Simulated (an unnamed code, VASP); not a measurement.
# ZrPb2O2 (2 units of ZrO2 (111) on Pb(111)): VASP beside the unnamed code

Aim: how closely do two programs agree when they are given the same cell, functional and k mesh?

Method: plane waves, with VASP 6.6.1 beside it; band structure at PBE with D3(BJ), in the unnamed code.

### 1. Starting point

The cell holds 10 atoms: 4 Pb, 4 O and 2 Zr. Its edges and angles: a = 3.585 Å, b = 3.585 Å, c = 32.582 Å, α = 90.0°, β = 90.0°, γ = 120.0°. Vacuum lies along c.

### 2. The unnamed code: band structure, PBE with D3(BJ)

The unnamed code runs on its default PAW (the set named soft_2) files.

A single point gives forces, pressure and levels at one fixed geometry, so differences don't come from the geometry; what else differs is listed under the comparison.

input.yaml

```yaml
crystal:
  lattice:
    - [3.58503138, 0.0, 0.0]
    - [-1.79251569, 3.10472825, 0.0]
    - [0.0, 0.0, 32.58247104]
  atoms:
    - { symbol: Pb, position: [0.0, 0.0, 0.2595796709] }
    - { symbol: Pb, position: [0.66666667, 0.33333333, 0.3437185679] }
    - { symbol: Pb, position: [0.33333333, 0.66666667, 0.4310293944] }
    - { symbol: Pb, position: [0.0, 0.0, 0.5125871744] }
    - { symbol: O, position: [0.3333333333, 0.6666666667, 0.6002504153] }
    - { symbol: O, position: [0.6666666633, 0.3333333367, 0.6477312861] }
    - { symbol: O, position: [0.9999999933, 6.7e-09, 0.6896990511] }
    - { symbol: O, position: [0.3333333333, 0.6666666667, 0.7374972212] }
    - { symbol: Zr, position: [0.9999999933, 6.7e-09, 0.6245982111] }
    - { symbol: Zr, position: [0.6666666633, 0.3333333367, 0.7128758102] }
hamiltonian:
  xc: pbe
  pseudopotentials: { kind: paw }
  dispersion: d3bj
kpoints:
  mp_grid: { grid: [12, 12, 1] }
  band_path:
    path:
      - [0.0, 0.0, 0.0]
      - [0.03846, 0.0, 0.0]
      - [0.07692, 0.0, 0.0]
      - [0.15385, 0.0, 0.0]
      - [0.19231, 0.0, 0.0]
      - [0.26923, 0.0, 0.0]
      - [0.30769, 0.0, 0.0]
      - [0.34615, 0.0, 0.0]
      - [0.42308, 0.0, 0.0]
      - [0.46154, 0.0, 0.0]
      - [0.5, 0.0, 0.0]
      - [0.48718, 0.02564, 0.0]
      - [0.47436, 0.05128, 0.0]
      - [0.44872, 0.10256, 0.0]
      - [0.4359, 0.12821, 0.0]
      - [0.41026, 0.17949, 0.0]
      - [0.39744, 0.20513, 0.0]
      - [0.37179, 0.25641, 0.0]
      - [0.35897, 0.28205, 0.0]
      - [0.34615, 0.30769, 0.0]
      - [0.33333, 0.33333, 0.0]
      - [0.30769, 0.30769, 0.0]
      - [0.25641, 0.25641, 0.0]
      - [0.23077, 0.23077, 0.0]
      - [0.20513, 0.20513, 0.0]
      - [0.15385, 0.15385, 0.0]
      - [0.12821, 0.12821, 0.0]
      - [0.07692, 0.07692, 0.0]
      - [0.05128, 0.05128, 0.0]
      - [0.0, 0.0, 0.0]
    npoints: 1
scf:
  occupations: { method: fermi_dirac, width: 0.1 }
  n_extra_bands: 11
efield:
  axis: 3
  dipole_correction: true
  ramp_width: 0.04
output:
  forces: true
  eigenvalues: true
```

Started as:

```
$ dft run input.yaml --threads 4 --pin off --max-ram 9216MiB --backend cpu --events-out ev --progress --plain --runs-dir out
```

Numbers of over 12 decimals in the logs are rounded to 6 here.

Output:

```text
scf.n_extra_bands = 11 over 52 filled bands (N_el = 104.0): the run solves 63 bands
Engine: dft, aarch64-unknown-linux-gnu
Pseudopotentials: kind: paw
Pseudopotential: Pb, paw, valence charge 14, recommended cutoff 420 eV (normal), Pb.paw
Pseudopotential: O, paw, valence charge 6, recommended cutoff 420 eV (normal), O.paw
Pseudopotential: Zr, paw, valence charge 12, recommended cutoff 420 eV (normal), Zr.paw
Functional definition: PBE
  parameter kappa = 0.804
  parameter beta = 0.066725
  exchange = pbe_x(kappa = kappa, mu = beta*pi^2/3)
  correlation = pbe_c(beta = beta)
Crystal: 10 atoms, lattice volume = 362.661 Å³
Basis set: ecut = 420 eV, 6967 PW (Γ), exchange–correlation on 48×48×450 points (8 copies of the dense FFT grid, shifted against one another)
Bands: 63, of which v1, the nominal top of the filled ones, is band 52 counted from 1 (51 counted from 0)
Symmetry: 6 space group operations
Space group: P3m1 (ITA 156), of the structure as read, at distance tolerance 7.1e-5 Å
k-points: 19 of 144 (time reversal used)
Non-local potential: Pb, projectors of the file, l = 0: 2, l = 1: 2, l = 2: 2, l = 3: 2
Non-local potential: O, projectors of the file, l = 0: 2, l = 1: 2, l = 2: 1
Non-local potential: Zr, projectors of the file, l = 0: 3, l = 1: 2, l = 2: 2, l = 3: 2
PAW form: soft (Blöchl's): semilocal exchange-correlation on the pseudo side does not see the compensation charge
PAW one-centre angular grid: Pb, 590 points (default); XC on 64 Gauss nodes
PAW one-centre angular grid: O, 110 points (default); XC on 64 Gauss nodes
PAW one-centre angular grid: Zr, 590 points (default); XC on 64 Gauss nodes
Initial density: superposition of atomic densities (neutral atoms: chi_scale 0, normalization atom), corrected by the library's trained network
Initial wavefunctions: pseudopotential atomic-orbital guess
Functional: x = pbe(κ = 0.804, μ = 0.219515), c = pbe(β = 0.066725)
SCF iter   1: F=—  HF=-58274.497972 eV  |F-HF|=—  |Δ(HF+E_count)|=         —  Δρ=2.72e-3  dr2=5.11e-1  ethr=1.77e-3  p=-0.049 e·Å  D=-2.47e-2 V/Å  ΔV_dip=0.80 eV  dr2_dipole=2.30e-1  V_vac-E_F(+/−)=4.46/3.66 eV  ⟨swp⟩=8.5  Hψ=5574  notcnv=0  defer=3
efield: sawtooth ramp at fractional position 0.9785 (placed from the atoms, in the widest stretch of the axis that holds none; the zero of the levels goes with the place), width 0.0400; the density the first Hamiltonian is built on has a dipole p = -0.049 e·Å; the dipole correction subtracts the counter field D = -2.47e-2 V/Å, which shifts the + side's vacuum level by +0.80 eV against the − side's; the planar-averaged density in the ramp window peaks in size at 2.1e-5 e/Å³
preconditioner: auto → LDOS  [metal: Δε(μ)=0.017 eV  Ē_g=13.807 eV  σ=0.100 eV  W_gap=0.04  n_scr=76 (ndim 8)  ℏωp=18.3 eV  f_vac=0.428  D(μ)=2.38/eV (n_scr^D=10)  β→1.0]
SCF iter   2: F=—  HF=-58274.589846 eV  |F-HF|=—  |Δ(HF+E_count)|=   9.19e-2  Δρ=9.51e-3  dr2=9.38e-1  ethr=4.91e-4  p=0.030 e·Å  D=1.49e-2 V/Å  ΔV_dip=-0.48 eV  dr2_dipole=2.30e-1  V_vac-E_F(+/−)=3.43/3.91 eV  ⟨swp⟩=3.5  Hψ=2497  notcnv=0  defer=9
SCF iter   3: F=—  HF=-58274.503561 eV  |F-HF|=—  |Δ(HF+E_count)|=   8.63e-2  Δρ=5.14e-3  dr2=2.23e-1  ethr=4.91e-4  p=0.011 e·Å  D=5.55e-3 V/Å  ΔV_dip=-0.18 eV  dr2_dipole=2.57e-2  V_vac-E_F(+/−)=3.70/3.88 eV  ⟨swp⟩=2.4  Hψ=1504  notcnv=0  defer=6
SCF iter   4: F=—  HF=-58274.493099 eV  |F-HF|=—  |Δ(HF+E_count)|=   1.05e-2  Δρ=2.84e-3  dr2=1.67e-1  ethr=2.14e-4  p=0.044 e·Å  D=2.19e-2 V/Å  ΔV_dip=-0.71 eV  dr2_dipole=1.22e-1  V_vac-E_F(+/−)=3.24/3.95 eV  ⟨swp⟩=2.6  Hψ=2310  notcnv=0  defer=6
SCF iter   5: F=—  HF=-58274.470009 eV  |F-HF|=—  |Δ(HF+E_count)|=   2.31e-2  Δρ=9.04e-4  dr2=3.40e-2  ethr=1.60e-4  p=0.005 e·Å  D=2.69e-3 V/Å  ΔV_dip=-0.09 eV  dr2_dipole=1.90e-2  V_vac-E_F(+/−)=3.83/3.92 eV  ⟨swp⟩=2.4  Hψ=1896  notcnv=0  defer=6
SCF iter   6: F=—  HF=-58274.466368 eV  |F-HF|=—  |Δ(HF+E_count)|=   3.64e-3  Δρ=3.93e-4  dr2=8.38e-3  ethr=3.27e-5  p=-0.002 e·Å  D=-8.55e-4 V/Å  ΔV_dip=0.03 eV  dr2_dipole=5.40e-3  V_vac-E_F(+/−)=3.93/3.91 eV  ⟨swp⟩=1.9  Hψ=1259  notcnv=0  defer=6
SCF iter   7: F=—  HF=-58274.465168 eV  |F-HF|=—  |Δ(HF+E_count)|=   1.20e-3  Δρ=2.99e-4  dr2=1.91e-3  ethr=8.06e-6  p=-0.009 e·Å  D=-4.32e-3 V/Å  ΔV_dip=0.14 eV  dr2_dipole=9.86e-4  V_vac-E_F(+/−)=4.05/3.91 eV  ⟨swp⟩=2.0  Hψ=1404  notcnv=0  defer=6
SCF iter   8: F=—  HF=-58274.464768 eV  |F-HF|=—  |Δ(HF+E_count)|=   3.99e-4  Δρ=1.05e-4  dr2=6.59e-5  ethr=1.84e-6  p=-0.015 e·Å  D=-7.29e-3 V/Å  ΔV_dip=0.24 eV  dr2_dipole=3.56e-6  V_vac-E_F(+/−)=4.15/3.91 eV  ⟨swp⟩=2.0  Hψ=2025  notcnv=0  defer=5
SCF iter   9: F=—  HF=-58274.464585 eV  |F-HF|=—  |Δ(HF+E_count)|=   1.83e-4  Δρ=4.61e-5  dr2=1.60e-5  ethr=6.34e-8  p=-0.016 e·Å  D=-7.78e-3 V/Å  ΔV_dip=0.25 eV  dr2_dipole=7.08e-6  V_vac-E_F(+/−)=4.17/3.92 eV  ⟨swp⟩=2.2  Hψ=2079  notcnv=0  defer=5
SCF iter  10: F=—  HF=-58274.464586 eV  |F-HF|=—  |Δ(HF+E_count)|=   8.61e-7  Δρ=1.80e-5  dr2=9.23e-6  ethr=1.54e-8  p=-0.015 e·Å  D=-7.33e-3 V/Å  ΔV_dip=0.24 eV  dr2_dipole=4.32e-6  V_vac-E_F(+/−)=4.16/3.92 eV  ⟨swp⟩=2.0  Hψ=1613  notcnv=0  defer=5
SCF iter  11: F=—  HF=-58274.464585 eV  |F-HF|=—  |Δ(HF+E_count)|=   8.26e-7  Δρ=9.66e-6  dr2=2.64e-6  ethr=8.88e-9  p=-0.015 e·Å  D=-7.42e-3 V/Å  ΔV_dip=0.24 eV  dr2_dipole=1.32e-6  V_vac-E_F(+/−)=4.16/3.92 eV  ⟨swp⟩=1.8  Hψ=1238  notcnv=0  defer=5
SCF iter  12: F=—  HF=-58274.464585 eV  |F-HF|=—  |Δ(HF+E_count)|=   2.17e-7  Δρ=9.32e-6  dr2=3.63e-7  ethr=2.53e-9  p=-0.015 e·Å  D=-7.51e-3 V/Å  ΔV_dip=0.24 eV  dr2_dipole=2.91e-8  V_vac-E_F(+/−)=4.16/3.92 eV  ⟨swp⟩=2.0  Hψ=1575  notcnv=0  defer=5
SCF iter  13: F=-58274.464585 eV  HF=-58274.464585 eV  |F-HF|=6.85e-9  |Δ(HF+E_count)|=   5.01e-8  Δρ=1.11e-6  dr2=1.24e-8  ethr=9.62e-11  p=-0.015 e·Å  D=-7.52e-3 V/Å  ΔV_dip=0.25 eV  dr2_dipole=2.78e-9  V_vac-E_F(+/−)=4.16/3.92 eV  ⟨swp⟩=9.2  Hψ=6454  notcnv=0
SCF 1 converged in 13 iterations: F = -58274.464585 eV  dr2 = 1.24e-8
  greatest PAW one-centre occupation: 0.995 electrons in one spin orbital (limit 2), on the Zr atom at site 8 (counted from 0), in its partial waves of l = 0
NSCF: frozen V_eff on 30 k-points
efield: sawtooth ramp at fractional position 0.9785 (kept from the solve that this one continues, or follows in the run), width 0.0400; the density the first Hamiltonian is built on has a dipole p = -0.015 e·Å; the dipole correction subtracts the counter field D = -7.52e-3 V/Å, which shifts the + side's vacuum level by +0.25 eV against the − side's; the planar-averaged density in the ramp window peaks in size at 2.0e-6 e/Å³
SCF converged after 13 iterations
Free energy (F): -58274.464585 eV
Harris-Foulkes:  -58274.464585 eV  (|F-HF|=6.85e-9)
Internal energy: -58274.387301 eV  (E = F + TS)
E sigma→0 (E₀):  -58274.425943 eV
Entropy (-TS):   -0.077284 eV (-7.728 meV/atom)
Fermi energy:    4.356860 eV
Dipole field:    D = -0.007573 V/Å  (p = -0.015179 e·Å, saw-weighted, corrected)
Work function:   Φ+ = 4.1654 eV   Φ− = 3.9185 eV
Levels:          The Fermi level and band energies are counted from a zero that moves with the ramp; work functions are not
--- Per-component energies (eV) ---
  E_band       = -1116.277175
  E_kinetic    = 2520.140641
  E_local      = -103787.902709  (includes V_loc(G=0)·N_el)
  E_nonlocal   = 1740.806341
  E_hartree    = 50668.950554
  E_xc         = -1503.118553
  E_vxc        = -1290.202395  (∫ρ·V_xc dr)
  E_paw        = -48158.815270  (= ΣΔE_a)
  E_vpaw       = -1637.491910  (= ΣTr[D̂ρ^β])
  E_aug_tail   = 0.010136  (compensation charges beyond the density's cutoff)
  E_efield     = 0.000057  (sawtooth field / dipole correction)
  E_vefield    = 0.471325  (∫n·V_field dr)
  E_ewald      = 40248.135705
  E_disp       = -2.594202  (pairwise vdW)
  E_smearing   = -0.077284  (= −TS)
  E_closure    = 0.000000  (closes the sum)
  Σ components = -58274.464585   (vs F -58274.464585, Δ=0.00e0)
--- Forces (eV/Å), atoms counted from 1 ---
  atom   1  Pb     0.00000000     0.00000000    -0.02164964
  atom   2  Pb     0.00000000    -0.00000000    -0.03875587
  atom   3  Pb     0.00000000     0.00000000    -0.01013489
  atom   4  Pb     0.00000000    -0.00000000    -0.01182809
  atom   5  O      0.00000000    -0.00000000     0.04862670
  atom   6  O      0.00000000     0.00000000     0.01218468
  atom   7  O      0.00000000     0.00000000     0.02298764
  atom   8  O      0.00000000     0.00000000    -0.01904228
  atom   9  Zr     0.00000000    -0.00000000     0.04347707
  atom  10  Zr    -0.00000000     0.00000000    -0.02590492
  max |Σ_I F_I| component: 3.96e-5 eV/Å
--- Band table (eV; the first three rows and the last of 19) ---
  k-point 0: bands = [... 48 lower, 1.4615, 3.4350, 5.4500, 5.4500, 5.8559, 5.8559, 5.9577, 7.1234, ... 7 higher]
  k-point 1: bands = [... 48 lower, 1.5914, 3.5183, 5.4668, 5.4919, 5.8966, 5.9696, 6.0136, 7.1989, ... 7 higher]
  k-point 2: bands = [... 48 lower, 1.8956, 3.7198, 5.5411, 5.6488, 5.7156, 6.0059, 6.2055, 6.4492, ... 7 higher]
  k-point 18: bands = [... 48 lower, 2.0030, 2.0575, 2.2298, 2.9989, 3.0736, 3.4486, 4.3396, 4.3555, ... 7 higher]
```

The job ended after 29 s (4 threads of Arm Neoverse V1, shared host; peak memory 1.1 GiB; 1.9 min of CPU time).

(Part 1 of 2 ends here.)

[Lines on the potential files, build, host, timing and source positions are cut from VASP's logs without a mark.]

[Logs are printed without paths, hosts, clocks, repeated set-up lines and the standing remarks that a program may print on its own settings, such as how far it seeks lower states.]

[Hosts, paths, dates, database ids (printed as entryN), source tags and the programs' standing remarks are cut or masked in the printed files.]
